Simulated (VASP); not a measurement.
Level of theory: PBE GGA with D3 dispersion (zero damping), VASP's PBE PAW potentials (set 64) (plane waves; VASP).

VASP input:

File POSCAR:
```
P
5.5610820
  0.2985116876  -0.9544060136   0.0000000000
  0.2985116876   0.9544060136   0.0000000000
  0.0000000000   0.0000000000   0.7879021174
P
4
direct
  0.1007901991   0.8992098009   0.9191745185
  0.3992098009   0.6007901991   0.4191745185
  0.6007901991   0.3992098009   0.5808254815
  0.8992098009   0.1007901991   0.0808254815
```

File KPOINTS:
```
K-points
0
gamma
 8 8 6
```

**INCAR**
```
ALGO = Normal
EDIFF = 1E-7
ENCUT = 520
GGA = PE
ISIF = 2
ISMEAR = -5
IVDW = 11
LASPH = .TRUE.
LCHARG = .TRUE.
LEFG = .TRUE.
LORBIT = 11
LREAL = .FALSE.
LWAVE = .FALSE.
NEDOS = 601
NELM = 100
PREC = Accurate
SYSTEM = P
```

POTCAR, in this order: P (PBE.64 set). Program: vasp_std.

Output

### OSZICAR
```
       N       E                     dE             d eps       ncg     rms          rms(c)
DAV:   1     0.666376644146E+02    0.66638E+02   -0.84534E+03  2352   0.121E+03
DAV:   2    -0.172701341305E+02   -0.83908E+02   -0.82049E+02  3096   0.178E+02
DAV:   3    -0.215643194218E+02   -0.42942E+01   -0.42725E+01  3234   0.433E+01
DAV:   4    -0.216232101580E+02   -0.58891E-01   -0.58828E-01  2918   0.592E+00
DAV:   5    -0.216246311144E+02   -0.14210E-02   -0.14203E-02  3312   0.817E-01    0.102E+01
DAV:   6    -0.215203735134E+02    0.10426E+00   -0.64737E-02  2862   0.156E+00    0.603E+00
DAV:   7    -0.214765174386E+02    0.43856E-01   -0.11072E-01  2952   0.211E+00    0.265E-01
DAV:   8    -0.214765248386E+02   -0.74000E-05   -0.98543E-03  2772   0.689E-01    0.132E-01
DAV:   9    -0.214766005683E+02   -0.75730E-04   -0.40497E-04  3182   0.149E-01    0.714E-02
DAV:  10    -0.214766220930E+02   -0.21525E-04   -0.57412E-05  2826   0.488E-02    0.288E-02
DAV:  11    -0.214766313495E+02   -0.92565E-05   -0.13177E-05  2922   0.310E-02    0.962E-03
DAV:  12    -0.214766317260E+02   -0.37656E-06   -0.45973E-07  3124   0.475E-03    0.242E-03
DAV:  13    -0.214766316745E+02    0.51582E-07   -0.18183E-07  2046   0.318E-03
   1 F= -.22183711E+02 E0= -.22183711E+02  d E =0.000000E+00
```

File OUTCAR:
```
------------------------ aborting loop because EDIFF is reached ----------------------------------------
 Edisp (eV)   -0.70708
  FORCE on cell =-STRESS in cart. coord.  units (eV):
  Direction    XX          YY          ZZ          XY          YZ          ZX
  --------------------------------------------------------------------------------------
  Total      -0.10794     0.05065     0.10852     0.00000     0.00000     0.00000
  in kB      -2.23990     1.05093     2.25195     0.00000     0.00000     0.00000
  external pressure =        0.35 kB  Pullay stress =        0.00 kB
  volume of cell :       77.21
      direct lattice vectors                 reciprocal lattice vectors
     1.660047973 -5.307530103  0.000000000     0.301196115 -0.094205778  0.000000000
     1.660047973  5.307530103  0.000000000     0.301196115  0.094205778  0.000000000
     0.000000000  0.000000000  4.381588283     0.000000000  0.000000000  0.228227742
 POSITION                                       TOTAL-FORCE (eV/Angst)
 -----------------------------------------------------------------------------------
      1.66005      4.23764      4.02744         0.000000      0.000269     -0.004982
      1.66005      1.06989      1.83665         0.000000     -0.000269     -0.004982
      1.66005     -1.06989      2.54494         0.000000      0.000269      0.004982
      1.66005     -4.23764      0.35414         0.000000     -0.000269      0.004982
 -----------------------------------------------------------------------------------
    total drift:                                0.000000     -0.000000      0.000000
  FREE ENERGIE OF THE ION-ELECTRON SYSTEM (eV)
  ---------------------------------------------------
  free  energy   TOTEN  =       -22.1837114627 eV

  energy  without entropy=      -22.1837114627  energy(sigma->0) =      -22.18371146

 total charge

# of ion       s       p       d       tot
------------------------------------------
    1        1.083   1.376   0.000   2.459
    2        1.083   1.376   0.000   2.459
    3        1.083   1.376   0.000   2.459
    4        1.083   1.376   0.000   2.459
--------------------------------------------------
tot          4.332   5.503   0.000   9.835

 Electric field gradients after diagonalization (V/A^2)
 (convention: |V_zz| > |V_xx| > |V_yy|)
----------------------------------------------------------------------
 ion       V_xx      V_yy      V_zz     asymmetry (V_yy - V_xx)/ V_zz
----------------------------------------------------------------------
   1      39.111    34.272   -73.383       0.066
   2      39.111    34.272   -73.383       0.066
   3      39.111    34.272   -73.383       0.066
   4      39.111    34.272   -73.383       0.066
```
(Selected blocks of OUTCAR.)

**OUTCAR**
```
 val. band max:        6.4164823257   @ k =  -0.3750   0.3750   0.0000

 cond. band min:       6.6577940820   @ k =   0.5000   0.5000   0.0000


 Fermi energy:         6.4420767296

 k-point     1 :       0.0000    0.0000    0.0000
  band No.  band energies     occupation
      1      -9.3361      2.00000
      2      -6.3716      2.00000
      3      -3.0598      2.00000
      4      -0.4597      2.00000
      5       1.5243      2.00000
      6       1.7226      2.00000
      7       2.4144      2.00000
      8       3.6091      2.00000
      9       3.8951      2.00000
     10       5.1463      2.00000
     11       7.1858      0.00000
     12       7.5571      0.00000
     13       8.3491      0.00000
     14       9.4682      0.00000

 k-point     2 :       0.1250   -0.0000    0.0000
  band No.  band energies     occupation
      1      -9.1440      2.00000
      2      -6.2004      2.00000
      3      -3.1851      2.00000
      4      -0.2769      2.00000
      5       1.1884      2.00000
      6       1.5958      2.00000
      7       1.6820      2.00000
      8       3.3536      2.00000
      9       3.6952      2.00000
     10       5.2772      2.00000
     11       7.3835      0.00000
     12       8.6142      0.00000
     13       8.8822      0.00000
     14       9.6242      0.00000

 k-point     3 :       0.2500   -0.0000    0.0000
  band No.  band energies     occupation
      1      -8.5741      2.00000
      2      -5.6860      2.00000
      3      -3.7998      2.00000
      4      -0.3769      2.00000
      5       0.2419      2.00000
      6       0.7260      2.00000
      7       2.1132      2.00000
      8       3.1739      2.00000
      9       3.8537      2.00000
     10       5.2220      2.00000
     11       7.1558      0.00000
     12       8.1007      0.00000
     13       8.9007      0.00000
     14       9.2485      0.00000

 k-point     4 :       0.3750    0.0000    0.0000
  band No.  band energies     occupation
...
```

This is black phosphorus, relaxed first. The band edges printed are only the highest filled and lowest empty levels on the 8×8×6 mesh, which misses the true edges, so the gap between them is too wide.
